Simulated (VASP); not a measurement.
# BaPb (P6_3/mmc) in VASP: relaxation of cell and atoms with PBE

Aim: the relaxation of cell and atoms of BaPb with PBE.

Program: VASP 6.6.1. These are calculated values, not measurements. Logs are shortened: lines on timing, memory, paths and dates and some standing lists are left out, and cuts for length are marked.

## 1. The cell of the first run

It takes space group P6_3/mmc (No. 194, hexagonal). Conventional cell: a = 5.079 Å, b = 5.079 Å, c = 7.256 Å, α = 90.00°, β = 90.00°, γ = 120.00°. Within 4.5 Å of Ba (site symmetry -3m) lie 6 Pb at 3.45 Å and 2 Ba at 3.63 Å. Within 4.7 Å of Pb (site symmetry -6m2) lie 6 Ba at 3.45 Å and 6 Pb at 4.66 Å.

## 2. Relaxation of cell and atoms, PBE

INCAR

```
  PREC = Accurate
  ENCUT = 500
  EDIFF = 1E-7
  ISMEAR = 0
  SIGMA = 0.1
  LREAL = F
  LASPH = T
  NELM = 120
  ALGO = Normal
  ISIF = 3
  LWAVE = F
  LCHARG = F
  GGA = PE
  IBRION = 2
  NSW = 100
  EDIFFG = -0.01
  GGA_COMPAT = F
  NELMIN = 4
```

KPOINTS

```
regular mesh
0
Gamma
  12 12 6
```

POSCAR

```
BaPb
1.0
    5.0788626287      0.0000000000      0.0000000000
   -2.5394313143      4.3984240587      0.0000000000
    0.0000000000      0.0000000000      7.2555186495
Ba Pb
2 2
Direct
    0.0000000000      0.0000000000      0.0000000000
    0.0000000000      0.0000000000      0.5000000000
    0.3333333333      0.6666666667      0.2500000000
    0.6666666667      0.3333333333      0.7500000000
```

Potentials or basis: VASP PAW PBE potentials, release 64 (Ba_sv, Pb_d).

Started as:

```bash
$ cat potpaw_PBE.64/Ba_sv/POTCAR potpaw_PBE.64/Pb_d/POTCAR > POTCAR
$ mpirun -np 1 vasp_std > vasp.out
```

OUTCAR:

```text
PREC = Accurate
   ENCUT = 500
   EDIFF = 1E-7
   ISMEAR = 0
   LREAL = F
   LASPH = T
   NELM = 120
   ISIF = 3
   GGA = PE
   IBRION = 2
   NSW = 100
   EDIFFG = -0.01
   NELMIN = 4

 ion  position               nearest neighbor table
   1  0.000  0.000  0.000-   3 3.45   4 3.45   3 3.45   4 3.45   4 3.45   3 3.45   2 3.63   2 3.63

   2  0.000  0.000  0.500-   3 3.45   4 3.45   3 3.45   4 3.45   4 3.45   3 3.45   1 3.63   1 3.63

   3  0.333  0.667  0.250-   1 3.45   2 3.45   1 3.45   2 3.45   1 3.45   2 3.45
   4  0.667  0.333  0.750-   1 3.45   2 3.45   1 3.45   2 3.45   1 3.45   2 3.45

  LATTYP: Found a hexagonal cell.
 ALAT       =     5.0788626287
 C/A-ratio  =     1.4285715484

  Lattice vectors:

 A1 = (   5.0788626287,   0.0000000000,   0.0000000000)
 A2 = (  -2.5394313143,   4.3984240587,   0.0000000000)
 A3 = (   0.0000000000,   0.0000000000,   7.2555186495)

Analysis of symmetry for initial positions (statically):
=====================================================================
 Subroutine PRICEL returns:
 Original cell was already a primitive cell.

 Routine SETGRP: Setting up the symmetry group for a
 hexagonal supercell.

 Subroutine GETGRP returns: Found 24 space group operations
 (whereof 12 operations were pure point group operations)
 out of a pool of 24 trial point group operations.

The static configuration has the point symmetry D_3d.
 The point group associated with its full space group is D_6h.

Analysis of symmetry for dynamics (positions and initial velocities):
=====================================================================
 Subroutine PRICEL returns:
 Original cell was already a primitive cell.

 Routine SETGRP: Setting up the symmetry group for a
 hexagonal supercell.

 Subroutine GETGRP returns: Found 24 space group operations
 (whereof 12 operations were pure point group operations)
 out of a pool of 24 trial point group operations.

The dynamic configuration has the point symmetry D_3d.
 The point group associated with its full space group is D_6h.

 Subroutine INISYM returns: Found 24 space group operations
 (whereof 12 operations are pure point group operations),
 and found     1 'primitive' translations

----------------------------------------------------------------------------------------

                                     Primitive cell

  volume of cell :     162.0810

  direct lattice vectors                    reciprocal lattice vectors
     5.078862629  0.000000000  0.000000000     0.196894477  0.113677079  0.000000000
    -2.539431314  4.398424059  0.000000000     0.000000000  0.227354158  0.000000000
     0.000000000  0.000000000  7.255518649     0.000000000  0.000000000  0.137826122

  length of vectors
     5.078862629  5.078862629  7.255518649     0.227354158  0.227354158  0.137826122

  position of ions in fractional coordinates (direct lattice)
     0.000000000  0.000000000  0.000000000
     0.000000000  0.000000000  0.500000000
     0.333333333  0.666666667  0.250000000
     0.666666667  0.333333333  0.750000000

  ion indices of the primitive-cell ions
   primitive index   ion index
                 1           1
                 2           2
                 3           3
                 4           4

----------------------------------------------------------------------------------------

 KPOINTS: regular mesh

Automatic generation of k-mesh.
 Grid dimensions read from file:
 generate k-points for:   12   12    6

 Generating k-lattice:

  Cartesian coordinates                     Fractional coordinates (reciprocal lattice)
     0.016407873  0.009473090  0.000000000     0.083333333  0.000000000  0.000000000
     0.000000000  0.018946180  0.000000000     0.000000000  0.083333333  0.000000000
     0.000000000  0.000000000  0.022971020     0.000000000  0.000000000  0.166666667

  Length of vectors
     0.018946180  0.018946180  0.022971020

  Shift w.r.t. Gamma in fractional coordinates (k-lattice)
     0.000000000  0.000000000  0.000000000

 Subroutine IBZKPT returns following result:
 ===========================================

 Found     76 irreducible k-points:

 Following reciprocal coordinates:
            Coordinates               Weight
  0.000000  0.000000  0.000000      1.000000
  0.083333  0.000000  0.000000      6.000000
  0.166667 -0.000000  0.000000      6.000000
  0.250000 -0.000000  0.000000      6.000000
  0.333333 -0.000000  0.000000      6.000000
  0.416667 -0.000000  0.000000      6.000000
[... 16 lines left out ...]
  0.250000 -0.000000  0.166667     12.000000
  0.333333 -0.000000  0.166667     12.000000
 [... further k-points ...]
   k-points           NKPTS =     76   k-points in BZ     NKDIM =     76   number of bands    NBANDS=     28
   number of dos      NEDOS =    301   number of ions     NIONS =      4
   total plane-waves  NPLWV =  86400
   dimension x,y,z NGX =    40 NGY =   40 NGZ =   54
   dimension x,y,z NGXF=    80 NGYF=   80 NGZF=  108
   ions per type =               2   2
   NGX,Y,Z   is equivalent  to a cutoff of  13.09, 13.09, 12.37 a.u.
   NGXF,Y,Z  is equivalent  to a cutoff of  26.19, 26.19, 24.75 a.u.
 SYSTEM =  unknown system
   PREC   = accura    normal or accurate (medium, high low for compatibility)
   ISTART =      0    job   : 0-new  1-cont  2-samecut
   ICHARG =      2    charge: 1-file 2-atom 10-const
   ISPIN  =      1    spin polarized calculation?
   LNONCOLLINEAR =      F non collinear calculations
   LSORBIT =      F    spin-orbit coupling
   LASPH  =      T    aspherical Exc in radial PAW
   ENCUT  =  500.0 eV  36.75 Ry    6.06 a.u.   9.26  9.26 13.23*2*pi/ulx,y,z
   NELM   =    120;   NELMIN=  4; NELMDL= -5     # of ELM steps
   EDIFF  = 0.1E-06   stopping-criterion for ELM
   LREAL  =      F    real-space projection
   EDIFFG = -.1E-01   stopping-criterion for IOM
   NSW    =    100    number of steps for IOM
   IBRION =      2    ionic relax: 0-MD 1-quasi-New 2-CG
   NFREE  =      1    steps in history (QN), initial steepest desc. (CG)
   ISIF   =      3    stress and relaxation
   ISYM   =      2    0-nonsym 1-usesym 2-fastsym
   POTIM  = 0.5000    time-step for ionic-motion
   TEBEG  =    0.0;   TEEND  =   0.0 temperature during run
   PSTRESS=    0.0 pullay stress
   NELECT =      48.0000    total number of electrons
   NUPDOWN=      -1.0000    fix difference up-down
   EMIN   =  10.00;   EMAX   =-10.00  energy-range for DOS
   EFERMI =   0.00;   METHOD = LEGACY
   ISMEAR =     0;   SIGMA  =   0.10  broadening in eV -4-tet -1-fermi 0-gaus
   EFERMI_NEDOS =   21; number of points for ismear=-14 and -15
   IALGO  =     38    algorithm
   IMIX   =      4    mixing-type and parameters
     AMIX     =   0.40;   BMIX     =  1.00
     AMIX_MAG =   1.60;   BMIX_MAG =  1.00
  volume/ion in A,a.u.               =      40.52       273.44
  Fermi-wavevector in a.u.,A,eV,Ry     =   1.091217  2.062102 16.201207  1.190755
  Thomas-Fermi vector in A             =   2.227458
   LORBIT       =      0    0 simple, 1 ext, 2 COOP (PROOUT), +10 PAW based schemes
   GGA     = PE    functional components
   LHFCALC =     F    Hartree Fock is set to
   AEXX    =    0.0000 exact exchange contribution
   IVDW    =     0    specifies the selected vdW correction
   LEPSILON=     F    determine dielectric tensor
   LRPA    =     F    only Hartree local field effects (RPA)
 conjugate gradient relaxation of ions
 non-spin polarized calculation
 Gauss-broadening in eV      SIGMA  =   0.10
  energy-cutoff  :      500.00
  volume of cell :      162.08
 maximum number of plane-waves:      4142
 NGX is ok and might be reduce to    40
   NGX = 19   NGY = 19   NGZ = 27

--------------------------------------- Ionic step        1  -------------------------------------------

 number of electron      48.0000004 magnetization

 Free energy of the ion-electron system (eV)
  ---------------------------------------------------
  ext. energy  EPLUGINS =         0.00000000
  ---------------------------------------------------
  free energy    TOTEN  =       -10.85572001 eV

  energy without entropy =      -10.83167707  energy(sigma->0) =      -10.84369854

------------------------ aborting loop because EDIFF is reached ----------------------------------------

  FORCE on cell =-STRESS in cart. coord.  units (eV):
  Direction    XX          YY          ZZ          XY          YZ          ZX
  --------------------------------------------------------------------------------------
  -------------------------------------------------------------------------------------
  Total        3.1685749      3.1685749      4.8771575      0.0000000      0.0000000      0.0000000
  in kB       31.3214987     31.3214987     48.2109107      0.0000000      0.0000000      0.0000000
  external PRESSURE =      36.9513027 kB  Pullay stress =       0.0000000 kB
[... 95 lines left out ...]
  FREE ENERGIE OF THE ION-ELECTRON SYSTEM (eV)
  ---------------------------------------------------
  free  energy   TOTEN  =       -11.1585656830 eV

  energy  without entropy=      -11.1229064270  energy(sigma->0) =      -11.14073605

 E-fermi :   4.9535     XC(G=0):  -9.5238

 val. band max:        4.9491581714   @ k =   0.2500   0.0833   0.3333
 cond. band min:       4.9846528107   @ k =   0.3333   0.3333   0.5000
 fundamental gap:      0.0354946393
 Fermi energy:         4.9535471524

 k-point     1 :       0.0000    0.0000    0.0000
  band No.  band energies     occupation
      1     -23.6573      2.00000
      2     -23.6568      2.00000
      3     -11.7464      2.00000
      4     -11.7464      2.00000
      5     -11.7458      2.00000
      6     -11.7458      2.00000
[... 733 lines left out ...]
     27       6.7685      0.00000
     28       8.2518      0.00000

 [... further k-points ...]

[... ionic steps 4 to 12 ...]

--------------------------------------- Ionic step       13  -------------------------------------------

 number of electron      48.0000032 magnetization

------------------------ aborting loop because EDIFF is reached ----------------------------------------

  FORCE on cell =-STRESS in cart. coord.  units (eV):
  Direction    XX          YY          ZZ          XY          YZ          ZX
  --------------------------------------------------------------------------------------
  -------------------------------------------------------------------------------------
  Total        0.6203507      0.6203507     -0.0766077      0.0000000      0.0000000     -0.0000000
  in kB        5.7535171      5.7535171     -0.7105074      0.0000000      0.0000000     -0.0000000
  external PRESSURE =       3.5988422 kB  Pullay stress =       0.0000000 kB
[... 61 lines left out ...]
  energy  without entropy=      -12.0645406038  energy(sigma->0) =      -12.07504544

--------------------------------------- Ionic step       15  -------------------------------------------

 number of electron      47.9999998 magnetization

 Free energy of the ion-electron system (eV)
  ---------------------------------------------------
  ext. energy  EPLUGINS =         0.00000000
  ---------------------------------------------------
  free energy    TOTEN  =       -12.08620684 eV

  energy without entropy =      -12.06512136  energy(sigma->0) =      -12.07566410

 E-fermi :   3.3149     XC(G=0):  -8.4805

 val. band max:        3.3077522422   @ k =   0.2500   0.2500   0.0000
 cond. band min:       3.3155568106   @ k =   0.4167   0.0833   0.0000
 fundamental gap:      0.0078045684
 Fermi energy:         3.3149030947

 k-point     1 :       0.0000    0.0000    0.0000
  band No.  band energies     occupation
      1     -25.0736      2.00000
      2     -25.0718      2.00000
      3     -13.2492      2.00000
      4     -13.2492      2.00000
      5     -13.2473      2.00000
      6     -13.2473      2.00000
[... 733 lines left out ...]
     27       4.3882      0.00000
     28       4.8835      0.00000

 [... further k-points ...]

------------------------ aborting loop because EDIFF is reached ----------------------------------------

  FORCE on cell =-STRESS in cart. coord.  units (eV):
  Direction    XX          YY          ZZ          XY          YZ          ZX
  --------------------------------------------------------------------------------------
  -------------------------------------------------------------------------------------
  Total       -0.0012308     -0.0012308     -0.0150315     -0.0000000      0.0000000      0.0000000
  in kB       -0.0111153     -0.0111153     -0.1357505     -0.0000000      0.0000000      0.0000000
  external PRESSURE =      -0.0526603 kB  Pullay stress =       0.0000000 kB
[... 19 lines left out ...]
  FREE ENERGIE OF THE ION-ELECTRON SYSTEM (eV)
  ---------------------------------------------------
  free  energy   TOTEN  =       -12.0862068413 eV

  energy  without entropy=      -12.0651213558  energy(sigma->0) =      -12.07566410

 reached required accuracy - stopping structural energy minimisation
```

Run time: 1.7 h. Hardware: 1 thread of AMD EPYC 7R43 (Zen 3), shared host; peak memory 0.48 GiB.

What came out:

```yaml
Free_energy: -12.0862 eV
Relaxed_volume: 44.35 Å³/atom
Relaxed_cell: a = 4.344 Å, b = 4.344 Å, c = 10.857 Å, α = 90.00°, β = 90.00°, γ = 120.00°
Space_group_after_relaxing_to_0.1_Å: P6_3/mmc (No. 194)
Energy_gained_by_relaxing: 307.6 meV/atom
Ionic_steps: 15
Pressure_after_relaxing: 0.0 GPa
Band_gap_on_the_k_mesh: zero (bands 24 and 25 overlap by 1.95 eV)
```

Step by step:
| step | energy change (eV) | largest force (eV/Å) | pressure (GPa) | volume (Å³) |
| --- | --- | --- | --- | --- |
| 1 | 0.0000 | 0.0000 | 3.70 | 162.08 |
| 2 | -0.2923 | 0.0000 | 0.44 | 184.98 |
| 3 | -0.3028 | 0.0000 | -0.24 | 192.54 |
| 4 | -0.3033 | 0.0000 | -0.14 | 191.36 |
| 5 | -0.3256 | 0.0000 | -0.12 | 191.27 |
| 6 | -0.3863 | 0.0000 | -0.06 | 190.67 |
| 7 | -0.5609 | 0.0000 | 0.23 | 187.97 |
| 8 | -1.1499 | 0.0000 | 0.66 | 177.27 |
| 9 | 0.3516 | 0.0000 | -1.28 | 139.96 |
| 10 | -1.2141 | 0.0000 | 0.74 | 173.13 |
| 11 | -1.2140 | 0.0000 | 0.78 | 170.65 |
| 12 | -1.1109 | 0.0000 | -1.38 | 182.29 |
| 13 | -1.2186 | 0.0000 | 0.36 | 172.75 |
| 14 | -1.2298 | 0.0000 | 0.08 | 176.33 |
| 15 | -1.2305 | 0.0000 | -0.01 | 177.41 |

Final structure:
```
Ba Pb
1.0
     4.34368    0.00000    0.00000
    -2.17184    3.76174    0.00000
     0.00000    0.00000   10.85734
Ba Pb
2 2
Direct
  0.00000 0.00000 0.00000
  0.00000 0.00000 0.50000
  0.33333 0.66667 0.25000
  0.66667 0.33333 0.75000
```

Levels at points of the mesh, in eV from the Fermi level:
| k point | band 20 | band 21 | band 22 | band 23 | band 24 | band 25 | band 26 | band 27 | band 28 |
| --- | --- | --- | --- | --- | --- | --- | --- | --- | --- |
| (0.00, 0.00, 0.00) | -8.07 | -2.56 | -0.28 | 0.00 | 1.18 | 1.18 | 1.98 | 2.30 | 2.30 |
| (0.50, 0.00, 0.00) | -7.50 | -2.34 | -1.39 | -1.33 | 0.17 | 0.52 | 0.53 | 0.54 | 1.57 |
| (0.00, 0.00, 0.50) | -8.35 | -1.80 | -1.80 | 1.31 | 1.31 | 1.54 | 1.54 | 1.54 | 1.54 |
| (0.50, 0.00, 0.50) | -7.66 | -1.93 | -1.93 | -0.75 | -0.75 | 0.77 | 0.77 | 0.92 | 0.92 |

Caveat: a cell axis changed by over 15 % at a fixed basis, so the end point is rough; spin-orbit coupling is left out, which moves the levels of the heavy elements.
